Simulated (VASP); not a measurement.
Method: r2SCAN meta-GGA, VASP's PBE PAW potentials (set 64) (plane waves; VASP 6.6.1).

VASP ran on this input.

### POSCAR
```
PbSe
1
    0.0000000000     3.1190656741     3.1190656741
    3.1190656741     0.0000000000     3.1190656741
    3.1190656741     3.1190656741     0.0000000000
Pb Se
1 1
Direct
  0.0000000000   0.0000000000   0.0000000000
  0.5000000000   0.5000000000   0.5000000000
```

### INCAR
```
# general
SYSTEM  = PbSe
PREC    = Accurate
ENCUT   = 520   # plane-wave cut-off (eV)
LREAL   = .FALSE.   # projection in real space or not
LASPH   = .TRUE.   # aspherical one-centre terms

# electronic loop
EDIFF   = 1E-7
NELM    = 100   # most electronic steps
ALGO    = Normal   # blocked Davidson
LMAXMIX = 4   # l cut-off of mixed one-centre charges
LMIXTAU = .TRUE.

# smearing
ISMEAR  = 0
SIGMA   = 0.05

# functional
METAGGA = R2SCAN

# ions
ISIF    = 2

# output
LWAVE   = .FALSE.
LCHARG  = .FALSE.
```

KPOINTS:
```
Automatic mesh
0
Gamma
7 7 7
0 0 0
```

POTCAR, in this order: Pb_d Se (PBE.64 set). Program: vasp_std.

What VASP printed:

**OSZICAR**
```
       N       E                     dE             d eps       ncg     rms          rms(c)
DAV:   1     0.959549331699E+02    0.95955E+02   -0.97969E+03   560   0.146E+03
DAV:   2    -0.634033869794E+02   -0.15936E+03   -0.15615E+03   602   0.362E+02
DAV:   3    -0.763797752247E+02   -0.12976E+02   -0.12667E+02   728   0.106E+02
DAV:   4    -0.767053938491E+02   -0.32562E+00   -0.32546E+00   618   0.200E+01
DAV:   5    -0.767156408207E+02   -0.10247E-01   -0.10247E-01   766   0.357E+00    0.290E+00
DAV:   6    -0.717066502063E+02    0.50090E+01   -0.26962E+00   668   0.310E+01    0.218E+00
DAV:   7    -0.718192783059E+02   -0.11263E+00   -0.86825E-01   560   0.113E+01    0.119E+00
DAV:   8    -0.718828396733E+02   -0.63561E-01   -0.83590E-01   560   0.623E+00    0.640E-01
DAV:   9    -0.719080129087E+02   -0.25173E-01   -0.11597E-01   560   0.292E+00    0.421E-01
DAV:  10    -0.718997719108E+02    0.82410E-02   -0.55366E-02   610   0.210E+00    0.134E-01
DAV:  11    -0.719245297645E+02   -0.24758E-01   -0.71123E-02   560   0.247E+00    0.101E-01
DAV:  12    -0.719278268487E+02   -0.32971E-02   -0.14527E-03   656   0.369E-01    0.741E-02
DAV:  13    -0.719283872434E+02   -0.56039E-03   -0.40909E-04   674   0.247E-01    0.329E-02
DAV:  14    -0.719325754454E+02   -0.41882E-02   -0.41218E-03   560   0.618E-01    0.173E-02
DAV:  15    -0.719325332998E+02    0.42146E-04   -0.87504E-05   656   0.103E-01    0.142E-02
DAV:  16    -0.719325814562E+02   -0.48156E-04   -0.57862E-05   560   0.995E-02    0.904E-03
DAV:  17    -0.719325785032E+02    0.29530E-05   -0.22631E-05   686   0.464E-02    0.133E-03
DAV:  18    -0.719325813995E+02   -0.28963E-05   -0.72989E-06   572   0.242E-02    0.142E-03
DAV:  19    -0.719325810295E+02    0.37002E-06   -0.40354E-07   614   0.836E-03    0.102E-03
DAV:  20    -0.719325815904E+02   -0.56094E-06   -0.35806E-07   522   0.543E-03    0.428E-04
DAV:  21    -0.719325816478E+02   -0.57322E-07   -0.17625E-07   468   0.470E-03
   1 F= -.71932582E+02 E0= -.71932582E+02  d E =-.295687E-18
```

OUTCAR:
```
------------------------ aborting loop because EDIFF is reached ----------------------------------------
  FORCE on cell =-STRESS in cart. coord.  units (eV):
  Direction    XX          YY          ZZ          XY          YZ          ZX
  --------------------------------------------------------------------------------------
  Total       -0.5389372     -0.5389372     -0.5389372     -0.0000000     -0.0000000      0.0000000
  in kB      -14.2280441    -14.2280441    -14.2280441     -0.0000000     -0.0000000      0.0000000
  external PRESSURE =     -14.2280441 kB  Pullay stress =       0.0000000 kB
  volume of cell :       60.69
      direct lattice vectors                 reciprocal lattice vectors
     0.000000000  3.119065674  3.119065674    -0.160304416  0.160304416  0.160304416
     3.119065674  0.000000000  3.119065674     0.160304416 -0.160304416  0.160304416
     3.119065674  3.119065674  0.000000000     0.160304416  0.160304416 -0.160304416
  FREE ENERGIE OF THE ION-ELECTRON SYSTEM (eV)
  ---------------------------------------------------
  free  energy   TOTEN  =       -71.9325816478 eV

  energy  without entropy=      -71.9325816478  energy(sigma->0) =      -71.93258165
```
(Selected blocks of OUTCAR.)

### OUTCAR
```
 val. band max:        4.0172249342   @ k =   0.4286   0.0000   0.0000

 cond. band min:       5.1708904887   @ k =   0.4286   0.0000   0.0000


 Fermi energy:         4.3144563272

 k-point     1 :       0.0000    0.0000    0.0000
  band No.  band energies     occupation
      1     -13.1591      2.00000
      2     -13.1591      2.00000
      3     -13.1591      2.00000
      4     -13.1528      2.00000
      5     -13.1528      2.00000
      6      -9.4408      2.00000
      7      -2.2266      2.00000
      8       2.4634      2.00000
      9       2.4634      2.00000
     10       2.4634      2.00000
     11       9.1323      0.00000
     12       9.1324      0.00000
     13       9.1324      0.00000
     14      11.3038      0.00000

 k-point     2 :       0.1429    0.0000    0.0000
  band No.  band energies     occupation
      1     -13.1587      2.00000
      2     -13.1587      2.00000
      3     -13.1584      2.00000
      4     -13.1521      2.00000
      5     -13.1521      2.00000
      6      -9.2975      2.00000
      7      -2.6850      2.00000
      8       2.5147      2.00000
      9       2.5147      2.00000
     10       2.7864      2.00000
     11       7.9187      0.00000
     12       8.3541      0.00000
     13       8.3541      0.00000
     14      11.0716      0.00000

 k-point     3 :       0.2857    0.0000    0.0000
  band No.  band energies     occupation
      1     -13.1664      2.00000
      2     -13.1664      2.00000
      3     -13.1570      2.00000
      4     -13.1419      2.00000
      5     -13.1419      2.00000
      6      -8.9225      2.00000
      7      -3.6368      2.00000
      8       2.6582      2.00000
      9       2.6582      2.00000
     10       3.4125      2.00000
     11       6.3097      0.00000
     12       7.1485      0.00000
     13       7.1485      0.00000
     14      11.4492      0.00000

 k-point     4 :       0.4286    0.0000    0.0000
  band No.  band energies     occupation
...
```

Unless said otherwise, spin-orbit coupling is left out, though it shifts the bands of the heavy elements here.

The compound is PbSe in the rock salt structure. This cell is one point of a volume scan, at 1.03 of the reference volume. The 7 7 7 mesh misses the L point (0.5 0 0), where PbSe has its band edges, so the band edges printed at k = 0.4286 are only the mesh's own, and the gap between them is too wide.
